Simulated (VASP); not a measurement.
These are PBE GGA with D3 dispersion (Becke-Johnson damping), VASP's PBE PAW potentials (set 64) (plane waves; VASP) values and carry that method's errors.

VASP ran on this input.

**KPOINTS**
```
kpoints
0
gamma
12 12 1
0 0 0
```

POSCAR:
```
MoSe2, 4 layers
1
    3.2865473210     0.0000000000    -0.0000000000
   -1.6432736605     2.8462338888    -0.0000000000
    0.0000000000    -0.0000000000    38.8123602870
Mo Se
4 8
Direct
  0.6666670000   0.3333330000   0.2496326262
  0.6666670000   0.3333330000   0.5834600367
  0.3333330000   0.6666670000   0.4165399633
  0.3333330000   0.6666670000   0.7503673738
  0.3333330000   0.6666670000   0.2927606540
  0.3333330000   0.6666670000   0.2065104859
  0.6666670000   0.3333330000   0.4596660883
  0.3333330000   0.6666670000   0.6265855336
  0.3333330000   0.6666670000   0.5403339117
  0.6666670000   0.3333330000   0.3734144664
  0.6666670000   0.3333330000   0.7934895141
  0.6666670000   0.3333330000   0.7072393460
```

**INCAR**
```
# general
SYSTEM =MoSe2, 4 layers
PREC   =Normal
ENCUT  =400
LREAL  =F
LASPH  =T
SYMPREC=1E-4

# electronic loop
EDIFF  =1E-6
NELM   =100
NELMIN =4
ALGO   =Normal
LMAXMIX=4

# smearing
ISMEAR =0
SIGMA  =0.05

# functional
GGA    =PE
IVDW   =12

# output
LWAVE  =F
LCHARG =F
LORBIT =11
LVHAR  =T
```

POTCAR, in this order: Mo Se (PBE.64 set). Program: vasp_std. Read from the step before: WAVECAR.

The resulting files:

### OUTCAR
```
 ion  position               nearest neighbor table
   1  0.667  0.333  0.250-   6 2.53   6 2.53   6 2.53   5 2.53   5 2.53   5 2.53
   2  0.667  0.333  0.583-   8 2.53   8 2.53   8 2.53   9 2.53   9 2.53   9 2.53
   3  0.333  0.667  0.417-  10 2.53  10 2.53  10 2.53   7 2.53   7 2.53   7 2.53
   4  0.333  0.667  0.750-  11 2.53  11 2.53  11 2.53  12 2.53  12 2.53  12 2.53
   5  0.333  0.667  0.293-   1 2.53   1 2.53   1 2.53
   6  0.333  0.667  0.207-   1 2.53   1 2.53   1 2.53
   7  0.667  0.333  0.460-   3 2.53   3 2.53   3 2.53
   8  0.333  0.667  0.627-   2 2.53   2 2.53   2 2.53
   9  0.333  0.667  0.540-   2 2.53   2 2.53   2 2.53
  10  0.667  0.333  0.373-   3 2.53   3 2.53   3 2.53
  11  0.667  0.333  0.793-   4 2.53   4 2.53   4 2.53
  12  0.667  0.333  0.707-   4 2.53   4 2.53   4 2.53
  LATTYP: Found a hexagonal cell.
 ALAT       =     3.2865473210
 C/A-ratio  =    11.8094633961
 Subroutine PRICEL returns:
 Original cell was already a primitive cell.
 Subroutine GETGRP returns: Found 12 space group operations
The static configuration has the point symmetry D_3d.
The dynamic configuration has the point symmetry D_3d.
 Subroutine INISYM returns: Found 12 space group operations
 Subroutine IBZKPT returns following result:
 Found     19 irreducible k-points:

...
```

OSZICAR:
```
       N       E                     dE             d eps       ncg     rms          rms(c)
DAV:   1    -0.797489365617E+02   -0.79749E+02   -0.12456E-03  1804   0.355E-01    0.542E-03
DAV:   2    -0.797489353381E+02    0.12236E-05   -0.84400E-06  2081   0.180E-02    0.232E-03
DAV:   3    -0.797489353579E+02   -0.19809E-07   -0.14283E-06  1268   0.526E-03    0.118E-03
DAV:   4    -0.797489353666E+02   -0.86829E-08   -0.24080E-07  1222   0.301E-03
   1 F= -.84986986E+02 E0= -.84986986E+02  d E =-.798784E-12
```

File OUTCAR:
```
------------------------ aborting loop because EDIFF is reached ----------------------------------------
 Edisp (eV)   -5.23805
  FORCE on cell =-STRESS in cart. coord.  units (eV):
  Direction    XX          YY          ZZ          XY          YZ          ZX
  --------------------------------------------------------------------------------------
  Total      -1.28444    -1.28444    -1.31728     0.00000     0.00000     0.00000
  in kB      -5.66819    -5.66819    -5.81310     0.00000     0.00000     0.00000
  external pressure =       -5.72 kB  Pullay stress =        0.00 kB
  volume of cell :      363.06
      direct lattice vectors                 reciprocal lattice vectors
     3.286547321  0.000000000  0.000000000     0.304270684  0.175670735  0.000000000
    -1.643273661  2.846233889  0.000000000     0.000000000  0.351341471  0.000000000
     0.000000000  0.000000000 38.812360287     0.000000000  0.000000000  0.025764988
  FREE ENERGIE OF THE ION-ELECTRON SYSTEM (eV)
  ---------------------------------------------------
  free  energy   TOTEN  =       -84.9869864606 eV

  energy  without entropy=      -84.9869864606  energy(sigma->0) =      -84.98698646

 total charge

# of ion       s       p       d       tot
------------------------------------------
    1        0.390   0.526   4.374   5.291
    2        0.391   0.525   4.376   5.292
    3        0.391   0.525   4.376   5.292
    4        0.390   0.526   4.374   5.291
    5        1.481   2.324   0.063   3.867
    6        1.479   2.326   0.061   3.866
    7        1.481   2.323   0.063   3.867
    8        1.481   2.323   0.063   3.867
    9        1.481   2.323   0.063   3.867
   10        1.481   2.323   0.063   3.867
   11        1.479   2.326   0.061   3.866
   12        1.481   2.324   0.063   3.867
--------------------------------------------------
tot         13.404  20.694  18.002  52.099
```
(Selected blocks of OUTCAR.)

The cell is a sheet with vacuum, built from MoSe2 (2H layered). The printed stress is nearly the same along the vacuum as in the plane, which points to the finite plane-wave basis (Pulay stress) and not to a real strain of the sheet. The 0.00 kB printed as Pulay stress is an input setting, not an estimate.
